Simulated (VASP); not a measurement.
Given:

```
CELL_PARAMETERS angstrom
      0.00000     1.95472     2.01449
      1.96833     0.00000     2.01449
      1.96833     1.95472     0.00000
ATOMIC_POSITIONS crystal
  Li 0.00000 0.00000 0.00000
  F  0.48655 0.51345 0.51345
```

Level of theory: PBE GGA, VASP's PBE PAW potentials (set 64) (plane waves; VASP 6.6.1). Numerical set-up: 520 eV cut-off, 10×10×10 Γ-centred mesh, Gaussian smearing of 0.050 eV, potentials Li_sv F.

Question: Give the stress tensor in GPa (positive for a compressed cell).

Answer: 
```
7.27  0.00  0.00
0.00  7.50  0.00
0.00  0.00  4.33
```
The pressure is its mean diagonal, 6.37 GPa.

The compound is LiF in the rock salt structure. The cell was not relaxed at this level, atoms are displaced from their ideal sites.
